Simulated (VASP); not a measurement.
All values below come from PBEsol GGA, VASP's PBE PAW potentials (set 64) (plane waves; VASP).

The input files of a VASP run:

INCAR:
```
SYSTEM = Li2O
PREC = Accurate
ENCUT = 400
EDIFF = 1E-6
NELM = 100
ALGO = Normal
LREAL = .FALSE.
LASPH = .TRUE.
ISMEAR = 0
SIGMA = 0.05
GGA = PS
LWAVE = .FALSE.
LCHARG = .FALSE.
ISIF = 2
```

### POSCAR
```
Li2O
3.3816670
  0.5358304055   0.3093619212   0.7856086954
 -0.5358304055   0.3093619212   0.7856086954
  0.0000000000  -0.6187235467   0.7856086954
O Li
1 2
direct
  0.0000000000   0.0000000000   0.0000000000
  0.2500000000   0.2500000000   0.2500000000
  0.7500000000   0.7500000000   0.7500000000
```

KPOINTS:
```
Automatic mesh
0
gamma
11 11 11
```

POTCAR, in this order: O Li_sv (PBE.64 set). Program: vasp_std.

Task: What will the output report for the number of irreducible k-points (NKPTS), largest plane-wave count, number of space-group operations, FFT grid (NGX, NGY, NGZ)?

Result: 
```
Quantity                                       Value
--------------------------------------  ------------
number of irreducible k-points (NKPTS)           146
largest plane-wave count                         561
number of space-group operations                  12
FFT grid (NGX, NGY, NGZ)                24 × 24 × 24
```

The structure comes from a measured Li2O entry of the Crystallography Open Database, whose conditions weren't checked. The cell is rhombohedral (R-3m) and strongly stretched, unlike ordinary Li2O, which is cubic antifluorite with more symmetry operations. It was not relaxed at this level. The run is one of a series of settings (GGA = PS, POTCAR O Li_sv (PBE.64 set) against the base run), some of them coarse on purpose.
